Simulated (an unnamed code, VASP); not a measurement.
## Two plane-wave programs on Mg2BeN2

```
CELL_PARAMETERS angstrom
3.35803 0.00000 0.00000
-1.67902 2.90814 0.00000
0.00000 0.00000 5.08758
ATOMIC_POSITIONS crystal
Mg 0.66667 0.33333 0.81251
Mg 0.33333 0.66667 0.18749
Be 0.00000 0.00000 0.50000
N 0.66667 0.33333 0.28364
N 0.33333 0.66667 0.71636
```

Alike in both runs: functional PBEsol; k mesh 9 × 9 × 6; no spin polarisation.

The unnamed code relaxed the structure, and its values are those at the end. VASP's run is a single point on that final structure, the one shown.

|  | VASP | unnamed code |
| --- | --- | --- |
| version | VASP 6.6.1 | unnamed code |
| potentials or method | VASP PAW PBE potentials, release 64 (Mg, Be, N) | scalar-relativistic, plane waves, PAW |
| plane-wave cutoff (eV) | 520 | 420 |
| occupations | gaussian, width 0.01 eV | fixed |
| valence electrons in the cell | 16 | 32 |

|  | VASP | unnamed code | unnamed code less VASP |
| --- | --- | --- | --- |
| gap on the k mesh at the Fermi level (eV) | 1.36 | 1.36 | -0.009 |
| least direct gap on the mesh (eV) | 1.36 | 1.36 | -0.009 |
| pressure (GPa) | 0.2 | 0.0 | -0.16 |
| rms of the force components (eV/Å) | 0.004 | 0.000 | -0.0037 |

The two sets of potentials don't hold the same shells in valence.

Caveats: the PAW data sets were made with another functional, which shifts forces and pressure a little (VASP).
